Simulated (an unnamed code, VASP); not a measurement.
**Cross-check of Si32HO64 (start site: H_i (bond centre, by O)) between VASP and the unnamed code**

Wanted: the spread between two codes on one cell, functional and k mesh. Of the first pair: The structure shown is the start of the unnamed-code relaxation below; VASP solves that cell, so the two are compared at the walk's first step.

Main program and level: unnamed code; plane waves, with VASP 6.6.1 beside it; r2SCAN.

**1. Set-up**

The cell holds 97 atoms: 32 Si, 64 O and 1 H. Its edges and angles: a = 9.926 Å, b = 9.926 Å, c = 11.836 Å, α = 53.4°, β = 53.4°, γ = 73.2°. It derives from SiO2 (SiO2 (P4_2/mnm)). Nearest the centre at fractional (0.639, 0.736, 0.312): H97 at 0.05 Å, Si26 at 0.87 Å, O85 at 0.89 Å, O87 at 1.82 Å, O84 at 1.99 Å, O82 at 2.05 Å, O86 at 2.08 Å, Si29 at 2.11 Å. The cell carries charge −1.

**2. The unnamed code: relaxation, r2SCAN**

The unnamed code runs on its PAW soft_1 files.

The two programs are compared at the cell with which this relaxation starts, whose forces are those of its first step.

input.yaml

```yaml
crystal:
  lattice:
    - [0.0, 4.18479536, 2.66840475]
    - [4.18479536, 0.0, 2.66840475]
    - [4.18479536, 4.18479536, 0.0]
  atoms:
    - { symbol: Si, position: [0.0, 0.0, 0.0] }
    - { symbol: Si, position: [0.5, 0.5, 0.5] }
    - { symbol: Si, position: [0.25, 0.25, 0.25] }
    - { symbol: Si, position: [0.75, 0.75, 0.75] }
    - { symbol: O, position: [0.0, 0.0, 0.30610335] }
    - { symbol: O, position: [0.5, 0.5, 0.80610335] }
    - { symbol: O, position: [0.0, 0.0, 0.69389665] }
    - { symbol: O, position: [0.5, 0.5, 0.19389665] }
    - { symbol: O, position: [0.05610335, 0.44389665, 0.75] }
    - { symbol: O, position: [0.55610335, 0.94389665, 0.25] }
    - { symbol: O, position: [0.44389665, 0.05610335, 0.75] }
    - { symbol: O, position: [0.94389665, 0.55610335, 0.25] }
  supercell: [2, 2, 2]
  defects:
    - { interstitial: { symbol: H, position: [0.63901, 0.73599, 0.3125] } }
total_charge: -1
basis:
  ecutwfc: 500
  xc_grid: 2
hamiltonian:
  xc: r2scan
  pseudopotentials: { kind: paw, paw: { folder: soft_1 } }
kpoints:
  mp_grid: { grid: [1, 1, 1], shift: [0.25, 0.25, 0.25] }
scf:
  occupations: { method: fixed }
  max_iter: 60
output:
  forces: true
  charged_corrections: { epsilon: [3.41, 3.41, 3.58], static_epsilon: [11.6, 11.6, 9.01] }
relax:
  f_tol: 0.02
  max_steps: 80
  random_displacement: { amplitude: 0.05, seed: 5740 }
checkpoint:
  write: "../qm1.relax.run"
  compress: false
  write_wavefunctions: true
  write_every: 100000
```

Run with:

```bash
$ dft run input.yaml --threads 8 --pin off --max-ram 22609MiB --backend cpu --events-out ev --progress --plain --runs-dir out
```

Numbers of over 12 decimals in the logs are rounded to 6 here.

What it wrote:

```text
Engine: dft, aarch64-unknown-linux-gnu
Pseudopotentials: kind: paw
Pseudopotential: Si, paw, valence charge 4, recommended cutoff 500 eV (meta_gga), soft_1/Si.paw
Pseudopotential: O, paw, valence charge 6, recommended cutoff 500 eV (meta_gga), soft_1/O.paw
Pseudopotential: H, paw, valence charge 1, recommended cutoff 500 eV (meta_gga), soft_1/H.paw
Functional definition: r2SCAN
  parameter k0 = 0.174
  parameter k1 = 0.065
  parameter a1 = 4.9479
  exchange = r2scan_x(k0 = k0, k1 = k1, a1 = a1)
  correlation = r2scan_c
Crystal: 97 atoms, lattice volume = 747.688 Å³
Basis set: ecut = 500 eV, 18959 PW (Γ), exchange–correlation on 150×150×180 points (8 copies of the dense FFT grid, shifted against one another)
Bands: 354, of which v1, the nominal top of the filled ones, is band 257 counted from 1 (256 counted from 0)
Symmetry: 1 space group operations
k-points: 1
Non-local potential: Si, projectors of the file, l = 0: 2, l = 1: 2, l = 2: 1
Non-local potential: O, projectors of the file, l = 0: 2, l = 1: 2, l = 2: 1
Non-local potential: H, projectors of the file, l = 0: 2, l = 1: 1
PAW form: soft (Blöchl's): semilocal exchange-correlation on the pseudo side does not see the compensation charge
PAW frozen core: Si, regenerated for the run's functional (the file was generated under x = pbe(κ = 0.804, μ = 0.219515), c = pbe(β = 0.066725))
PAW frozen core: O, regenerated for the run's functional (the file was generated under x = pbe(κ = 0.804, μ = 0.219515), c = pbe(β = 0.066725))
PAW one-centre angular grid: Si, 302 points (default); XC on 160 Gauss nodes
PAW one-centre angular grid: O, 302 points (default); XC on 160 Gauss nodes
PAW one-centre angular grid: H, 302 points (default); XC on 160 Gauss nodes
Initial density: superposition of atomic densities (chi_scale 0.1, normalization cell, long waves kept (reshape's long-wave potential 0.09 eV rms))
Initial wavefunctions: pseudopotential atomic-orbital guess
Functional: x = r2scan, c = r2scan; τ floored in thin density (d = 2e-4 eV/Å³)
SCF iter   1: F=—  HF=-56942.102660 eV  |F-HF|=—  |Δ(HF+E_count)|=         —  Δρ=1.49e-1  dr2=1.40e2  dr2_τ=1.90e1  ethr=3.10e-3  ⟨swp⟩=6.0  Hψ=1154  notcnv=0  defer=94
preconditioner: auto → Resta (q_TF=auto, 2.563 Å⁻¹)  ε∞=3.1  [insulator: Δε(μ)=2.086 eV  Ē_g=20.999 eV  n_scr=200 (ndim 8)  ℏωp=30.7 eV  f_vac=0.000  ε∞_Penn≈3.1]
SCF iter   2: F=—  HF=-56920.146643 eV  |F-HF|=—  |Δ(HF+E_count)|=    2.20e1  Δρ=5.36e-2  dr2=1.28e1  dr2_τ=2.71e0  ethr=3.10e-3  ⟨swp⟩=7.0  Hψ=832  notcnv=0  defer=93
SCF iter   3: F=—  HF=-56924.382663 eV  |F-HF|=—  |Δ(HF+E_count)|=    4.24e0  Δρ=3.48e-2  dr2=7.52e0  dr2_τ=7.96e-1  ethr=2.49e-3  ⟨swp⟩=4.0  Hψ=629  notcnv=0  defer=95
SCF iter   4: F=—  HF=-56924.265089 eV  |F-HF|=—  |Δ(HF+E_count)|=   1.18e-1  Δρ=1.88e-2  dr2=2.93e0  dr2_τ=2.42e-1  ethr=1.46e-3  ⟨swp⟩=4.0  Hψ=629  notcnv=0  defer=95
SCF iter   5: F=—  HF=-56924.191739 eV  |F-HF|=—  |Δ(HF+E_count)|=   7.34e-2  Δρ=5.91e-3  dr2=1.41e-1  dr2_τ=1.25e-2  ethr=5.70e-4  ⟨swp⟩=3.0  Hψ=367  notcnv=0  defer=95
SCF iter   6: F=—  HF=-56924.203384 eV  |F-HF|=—  |Δ(HF+E_count)|=   1.16e-2  Δρ=1.77e-3  dr2=1.91e-2  dr2_τ=1.62e-3  ethr=2.74e-5  ⟨swp⟩=4.0  Hψ=524  notcnv=0  defer=95
SCF iter   7: F=—  HF=-56924.205090 eV  |F-HF|=—  |Δ(HF+E_count)|=   1.71e-3  Δρ=7.36e-4  dr2=4.63e-3  dr2_τ=3.54e-4  ethr=3.72e-6  ⟨swp⟩=4.0  Hψ=525  notcnv=0  defer=95
SCF iter   8: F=—  HF=-56924.205721 eV  |F-HF|=—  |Δ(HF+E_count)|=   6.31e-4  Δρ=3.84e-4  dr2=1.73e-3  dr2_τ=4.39e-5  ethr=9.00e-7  ⟨swp⟩=2.0  Hψ=355  notcnv=0  defer=95
SCF iter   9: F=—  HF=-56924.205598 eV  |F-HF|=—  |Δ(HF+E_count)|=   1.23e-4  Δρ=2.81e-5  dr2=3.99e-6  dr2_τ=1.34e-6  ethr=3.36e-7  ⟨swp⟩=3.0  Hψ=520  notcnv=0  defer=95
SCF iter  10: F=-56924.205595 eV  HF=-56924.205599 eV  |F-HF|=4.22e-6  |Δ(HF+E_count)|=   1.49e-6  Δρ=2.01e-5  dr2=5.06e-6  dr2_τ=2.45e-7  ethr=7.76e-10  ⟨swp⟩=5.0  Hψ=874  notcnv=0
SCF 1 converged in 10 iterations: F = -56924.205595 eV  dr2 = 5.06e-6
  greatest PAW one-centre occupation: 0.900 electrons in one spin orbital (limit 2), on the O atom at site 80 (counted from 0), in its partial waves of l = 0
relax step   1: F+E_penalty+E_count = -56924.20559507 eV  Δ(F+E_penalty+E_count) = +0.000e0 eV  max|allowed force component| = 4.924e1 eV/Å  Δτ_max = 0.0000 Å  (10 SCF iters, dr2 threshold 1.00e-5 eV, accepted)
Initial density: handed on by an earlier stage of this run
Initial wavefunctions: those handed on with the density
iter 1 solved again at ethr=6.51e-4 eV; its pass at ethr=3.10e-3 eV (dr2=3.35e0 eV) is discarded
SCF iter   1: F=—  HF=-56937.219581 eV  |F-HF|=—  |Δ(HF+E_count)|=         —  Δρ=1.82e-2  dr2=3.35e0  dr2_τ=3.89e0  ethr=6.51e-4  ⟨swp⟩=1.0  Hψ=1504  notcnv=0  defer=92
preconditioner: auto → Resta (q_TF=auto, 2.563 Å⁻¹)  ε∞=3.3  [insulator: Δε(μ)=1.677 eV  Ē_g=20.241 eV  n_scr=200 (ndim 8)  ℏωp=30.8 eV  f_vac=0.000  ε∞_Penn≈3.3]
[...]
--- Relaxed structure (16 steps of the walk, 16 accepted, 0 SCFs on fresh bases) ---
  F+E_penalty+E_count = -56946.34547419 eV   max|allowed force component| = 8.259e-3 eV/Å
  atoms:
    - { symbol: Si, position: [0.0046448, 0.00575743, -0.00565351] }
    - { symbol: Si, position: [0.250521, 0.248024, 0.251514] }
    - { symbol: Si, position: [0.126708, 0.123279, 0.125780] }
    - { symbol: Si, position: [0.376552, 0.375116, 0.375091] }
    - { symbol: O, position: [0.00578836, -0.0013536, 0.152860] }
    - { symbol: O, position: [0.250622, 0.249627, 0.403153] }
    - { symbol: O, position: [0.000325089, -0.00044365, 0.347405] }
    - { symbol: O, position: [0.250048, 0.248528, 0.098666] }
    - { symbol: O, position: [0.027533, 0.222051, 0.375469] }
    - { symbol: O, position: [0.278057, 0.470408, 0.126313] }
    - { symbol: O, position: [0.221337, 0.028124, 0.375164] }
    - { symbol: O, position: [0.471843, 0.276018, 0.126508] }
    - { symbol: Si, position: [-0.000930959, -0.000235025, 0.499855] }
    - { symbol: Si, position: [0.250104, 0.249739, 0.750386] }
    - { symbol: Si, position: [0.126376, 0.124030, 0.624716] }
    - { symbol: Si, position: [0.375828, 0.371365, 0.877892] }
    - { symbol: O, position: [0.000801808, -0.000660204, 0.651642] }
    - { symbol: O, position: [0.251806, 0.246462, 0.905496] }
    - { symbol: O, position: [0.00312718, -0.000475891, 0.843961] }
    - { symbol: O, position: [0.250995, 0.248960, 0.596237] }
    - { symbol: O, position: [0.031594, 0.224576, 0.872248] }
    - { symbol: O, position: [0.268800, 0.464108, 0.634193] }
    - { symbol: O, position: [0.224084, 0.028391, 0.873506] }
    - { symbol: O, position: [0.470928, 0.277771, 0.625405] }
    - { symbol: Si, position: [0.000257088, 0.498849, 0.000362671] }
    - { symbol: Si, position: [0.250030, 0.748917, 0.252230] }
    - { symbol: Si, position: [0.127801, 0.623414, 0.124364] }
    - { symbol: Si, position: [0.369722, 0.867543, 0.384961] }
    - { symbol: O, position: [-0.000335301, 0.499887, 0.153759] }
    - { symbol: O, position: [0.240072, 0.750558, 0.406827] }
    - { symbol: O, position: [-0.000675866, 0.500460, 0.346760] }
    - { symbol: O, position: [0.251709, 0.748902, 0.097175] }
    - { symbol: O, position: [0.026995, 0.720605, 0.375097] }
    - { symbol: O, position: [0.280216, 0.970040, 0.126440] }
    - { symbol: O, position: [0.221427, 0.527216, 0.375744] }
    - { symbol: O, position: [0.473532, 0.776302, 0.126754] }
    - { symbol: Si, position: [-0.000520093, 0.499172, 0.501000] }
    - { symbol: Si, position: [0.248686, 0.748457, 0.749807] }
    - { symbol: Si, position: [0.120745, 0.624429, 0.627831] }
    - { symbol: Si, position: [0.376321, 0.873546, 0.875180] }
[...]
- { symbol: Si, position: [0.501940, -0.00329451, 0.00340004] }
    - { symbol: Si, position: [0.750597, 0.249286, 0.249324] }
    - { symbol: Si, position: [0.629822, 0.119936, 0.126165] }
    - { symbol: Si, position: [0.872486, 0.376359, 0.375647] }
[...]
- { symbol: Si, position: [0.500322, -0.00147555, 0.499786] }
    - { symbol: Si, position: [0.750181, 0.248034, 0.751659] }
    - { symbol: Si, position: [0.624190, 0.125187, 0.625419] }
    - { symbol: Si, position: [0.873357, 0.374942, 0.875786] }
[...]
- { symbol: Si, position: [0.500488, 0.497481, 0.00106766] }
    - { symbol: Si, position: [0.765363, 0.751689, 0.245598] }
    - { symbol: Si, position: [0.629886, 0.624296, 0.121576] }
    - { symbol: Si, position: [0.876132, 0.874824, 0.374577] }
[...]
- { symbol: Si, position: [0.492420, 0.501750, 0.505292] }
    - { symbol: Si, position: [0.748030, 0.750217, 0.748929] }
    - { symbol: Si, position: [0.623408, 0.622261, 0.626597] }
    - { symbol: Si, position: [0.878191, 0.871438, 0.871363] }
    - { symbol: O, position: [0.502925, 0.488428, 0.661287] }
    - { symbol: O, position: [0.749416, 0.749878, 0.896673] }
    - { symbol: O, position: [0.499348, 0.498054, 0.849554] }
    - { symbol: O, position: [0.747689, 0.749779, 0.596918] }
    - { symbol: O, position: [0.526593, 0.720486, 0.875079] }
    - { symbol: O, position: [0.777034, 0.973754, 0.622893] }
    - { symbol: O, position: [0.720603, 0.527442, 0.874124] }
    - { symbol: O, position: [0.967063, 0.778153, 0.623873] }
    - { symbol: H, position: [0.631531, 0.809796, 0.232173] }
```

Wall time 3.1 min (8 threads of Arm Neoverse V2, shared host); peak memory 2.5 GiB.

**3. VASP: single point, r2SCAN, start cell, pair 1**

The same cell, functional and mesh now go to VASP, with its own data sets.

Lines of VASP's logs that name or quote its potential files are left out.

INCAR

```
SYSTEM = Si32HO64
PREC = Accurate
ENCUT = 580
EDIFF = 1E-06
NELM = 120
ISMEAR = 0
SIGMA = 0.01
LREAL = Auto
ALGO = Normal
METAGGA = R2SCAN
LASPH = .TRUE.
NELECT = 514
NBANDS = 328
LORBIT = 11
LWAVE = .FALSE.
LCHARG = .FALSE.
ISIF = 2
ISYM = 0
GGA_COMPAT = .FALSE.
EFERMI = MIDGAP
LMIXTAU = .TRUE.
NCORE = 2
```

POSCAR

```
Si32HO64
1.0
    0.0000000000      8.3695907132      5.3368094992
    8.3695907132      0.0000000000      5.3368094992
    8.3695907132      8.3695907132      0.0000000000
Si O H
32 64 1
Direct
    0.9979598797      0.9962797498      0.9996563717
    0.2468902413      0.2448348241      0.2558309962
[... 8 atom lines left out ...]
    0.1233852434      0.6233121984      0.1226983551
    0.3704093053      0.8774609815      0.3739457311
[... 2 atom lines left out ...]
    0.1248605221      0.6193599716      0.6260217152
[... 1 atom line left out ...]
    0.5044470963      0.0045195439      0.9942925844
[... 1 atom line left out ...]
    0.6225355807      0.1199808986      0.1265445374
    0.8724222460      0.3715858081      0.3747756586
    0.4988730914      0.9997339885      0.4965414140
[... 4 atom lines left out ...]
    0.7490402387      0.7440019995      0.2521916359
    0.6310229549      0.6240381450      0.1218059726
    0.8798913370      0.8761653484      0.3746015479
    0.4982584294      0.4964072039      0.4993201006
[... 1 atom line left out ...]
    0.6191589769      0.6224262813      0.6300908799
    0.8780820029      0.8698436072      0.8760780872
    0.0038327324      0.9954147581      0.1535442583
[... 5 atom lines left out ...]
    0.2262404217      0.0329502053      0.3696428384
[... 3 atom lines left out ...]
    0.9998279573      0.9978877191      0.8441102043
[... 2 atom lines left out ...]
    0.2750779664      0.4743529437      0.6220369891
[... 1 atom line left out ...]
    0.4663520383      0.2758635121      0.6305113944
    0.0013715248      0.4997563495      0.1483727151
    0.2493590950      0.7547895449      0.3983367346
    0.9988008268      0.5038271948      0.3424524194
[... 4 atom lines left out ...]
    0.4699858446      0.7834096534      0.1218520564
[... 3 atom lines left out ...]
    0.2469430737      0.7526588422      0.6002529534
[... 3 atom lines left out ...]
    0.4751027760      0.7780999102      0.6270519548
    0.5048429687      0.0042844416      0.1475768672
    0.7438544260      0.2501606312      0.4052563644
    0.4952081010      0.9957957470      0.3525887917
    0.7539410909      0.2469213159      0.0988352568
[... 1 atom line left out ...]
    0.7733408083      0.4703457053      0.1254500953
    0.7210270503      0.0222786646      0.3800350345
[... 4 atom lines left out ...]
    0.7506042441      0.2458901972      0.6018301088
[... 1 atom line left out ...]
    0.7792612632      0.4744535267      0.6269661622
    0.7188593064      0.0243853233      0.8754650109
[... 2 atom lines left out ...]
    0.7556354455      0.7490605720      0.4023018219
    0.5034399197      0.4999856290      0.3417034382
    0.7513924892      0.7455282837      0.1011934071
    0.5267818892      0.7213739614      0.3800490730
    0.7726954427      0.9740521228      0.1252917179
    0.7197664116      0.5312379574      0.3777281152
    0.9663355548      0.7746568867      0.1298499475
    0.4986067330      0.4960570265      0.6589493927
    0.7463050148      0.7494022989      0.9017774868
[... 1 atom line left out ...]
    0.7475118726      0.7490388290      0.5948203137
[... 4 atom lines left out ...]
    0.6434481802      0.7325211140      0.3134377984
```

KPOINTS

```
Points of the shifted mesh
1
Reciprocal
 0.2500000000  0.2500000000  0.2500000000 1
```

The projector-augmented-wave data sets are Si, O and H (PBE family, release 64).

Run with:

```bash
$ mpirun -np 8 vasp_std
```

What it wrote:

```text
[banner, memory and clock lines left out]
running    8 mpi-ranks, on    1 nodes
[...]
|                                                                             |
|               ----> ADVICE to this user running VASP <----                  |
|                                                                             |
|     You enforced a specific xc type in the INCAR file but a different       |
|     [... a line on the potential file left out ...]
|     I HOPE YOU KNOW WHAT YOU ARE DOING!                                     |
|                                                                             |

 LDA part: xc-table for (None), standard interpolation
|                                                                             |
|           W    W    AA    RRRRR   N    N  II  N    N   GGGG   !!!           |
|           W    W   A  A   R    R  NN   N  II  NN   N  G    G  !!!           |
|           W    W  A    A  R    R  N N  N  II  N N  N  G       !!!           |
|           W WW W  AAAAAA  RRRRR   N  N N  II  N  N N  G  GGG   !            |
[...]
entering main loop
       N       E                     dE             d eps       ncg     rms          rms(c)
DAV:   1     0.286866124120E+04    0.28687E+04   -0.31608E+05   656   0.173E+03
DAV:   2    -0.937928113823E+03   -0.38066E+04   -0.37180E+04   776   0.373E+02
DAV:   3    -0.113349263290E+04   -0.19556E+03   -0.19417E+03   792   0.847E+01
DAV:   4    -0.113599686302E+04   -0.25042E+01   -0.24923E+01   776   0.103E+01
DAV:   5    -0.113603496792E+04   -0.38105E-01   -0.38037E-01   776   0.115E+00BRMIX: very serious problems
 the old and the new charge density differ
 old charge density:   513.00000 new  514.00000
    0.742E+01
DAV:   6    -0.977483893823E+03    0.15855E+03   -0.21265E+02   744   0.235E+01    0.392E+01
DAV:   7    -0.905019156902E+03    0.72465E+02   -0.49898E+01   784   0.143E+01    0.189E+01
DAV:   8    -0.903626346448E+03    0.13928E+01   -0.22789E+01   752   0.946E+00    0.911E+00
DAV:   9    -0.893528366489E+03    0.10098E+02   -0.52577E+00   704   0.521E+00    0.252E+00
[...]
DAV:  20    -0.905603472987E+03   -0.12609E-04   -0.26620E-06   496   0.501E-03    0.407E-03
DAV:  21    -0.905603479612E+03   -0.66241E-05   -0.39470E-06   560   0.612E-03    0.204E-03
DAV:  22    -0.905603479483E+03    0.12819E-06   -0.62141E-07   392   0.217E-03
   1 F= -.90560348E+03 E0= -.90560348E+03  d E =0.000000E+00
```

Hardware: 8 MPI ranks of Intel Xeon Platinum 8375C at 2.90GHz (Ice Lake), shared host.

Parts of OUTCAR (step 3):

```text
  Total       61.5956655     59.8021954     90.1605100    -16.0360867     22.0688737    -25.9827253
  in kB      131.9898685    128.1467429    193.1998586    -34.3628234     47.2901414    -55.6769128
  external PRESSURE =     151.1121567 kB  Pullay stress =       0.0000000 kB

 POSITION                                       TOTAL-FORCE (eV/Angst)
 -----------------------------------------------------------------------------------
     16.70517     16.71923     10.64288         0.927576     -0.029290      0.284883
      4.19037      4.20757      2.62424         0.625150      0.003899      2.569038
      2.12945      2.06924      1.35851        -1.670087      0.789606     -0.772624
      6.28841      6.26701      4.05026        -0.542567     -0.511948     -2.541828
     12.52206     12.53551     10.64047         1.110290      0.756252      0.383058
      8.39844      8.34872      2.70351        -0.771979     -0.175074     -2.813789
      6.27453      6.24222      1.29857         0.008513      0.358175      1.553440
     10.50138     10.46526      3.97199        -0.434669     -0.644955      1.589901
      4.14764      8.36195      7.97264         0.818371     -0.744177      2.039729
      8.36029      4.15320      5.37443         0.246183     -0.301663     -0.651237
      6.24380      2.05962      3.98498         0.461247      0.791035      1.004836
     10.47376      6.22995      6.65965         0.675903      0.210720     -0.315266
      8.38730     12.52152      7.97195        -0.997278      0.428160      1.087130
     12.59449      8.35124      5.36036        -1.014731      0.810340     -0.137361
[...]
-----------------------------------------------------------------------------------
    total drift:                               -0.009656      0.004409      0.037276

  FREE ENERGIE OF THE ION-ELECTRON SYSTEM (eV)
  ---------------------------------------------------
  free  energy   TOTEN  =      -905.6034794834 eV

  energy  without entropy=     -905.6034794834  energy(sigma->0) =     -905.60347948

[... 3 further parts left out ...]
[key lines of the parts left out:]
E-fermi :  14.5504
```

The run ends at a pressure of 15.11 GPa, with forces up to 61 eV/Å.

**4. Comparison**

Known differences besides the potentials themselves: VASP keeps PBE cores, the unnamed code makes them for the functional; fixed occupations in the unnamed code, narrow Gaussian smearing in VASP; the cutoff is 500 eV in the unnamed code and 580 eV in VASP (PREC = Accurate, projectors in real space). Total energies have different zeros and are not compared.

Forces on 7 of the 97 atoms, those with the largest forces and the largest differences (eV/Å; atoms numbered as in POSCAR):

```
atom           unnamed x, y, z              VASP x, y, z
 Si6    -0.786, -0.184, -2.796    -0.772, -0.175, -2.814
Si19       1.409, 0.817, 2.213       1.427, 0.829, 2.216
Si26   -30.475, 29.257, 49.242   -28.730, 27.720, 46.681
Si28    -1.438, -1.090, -2.140    -1.448, -1.093, -2.163
 O85    8.802, -8.799, -14.891    9.544, -9.506, -15.885
 O87     -2.223, 1.354, -2.540     -2.297, 1.420, -2.587
 H97  23.296, -20.786, -32.232  20.867, -18.609, -28.674
```

The forces differ by 359 meV/Å r.m.s., which is 7.9 % of the r.m.s. force of 4.567 eV/Å (both taken over all components). The cell carries a charge of -1 e against a uniform background, so its pressure also hangs on how the neutralising background is counted, and in a defect's cell a gap may be the spacing between its levels.

**5. The unnamed code: relaxation, r2SCAN**

This run makes the geometry at which the two programs are then compared.

The structure compared here is the end of the unnamed-code relaxation.

This is the run of step 2 again, met here at its other cell.

(Part 1 of 2 ends here.)

[Lines on the potential files, build, host, timing and source positions are cut from VASP's logs without a mark.]

[Logs are printed without paths, hosts, clocks, repeated set-up lines and the standing remarks that a program may print on its own settings, such as how far it seeks lower states.]

[Hosts, paths, dates, database ids (printed as entryN), source tags and the programs' standing remarks are cut or masked in the printed files.]

[VASP runs that did not converge can be left out without a line of their own.]
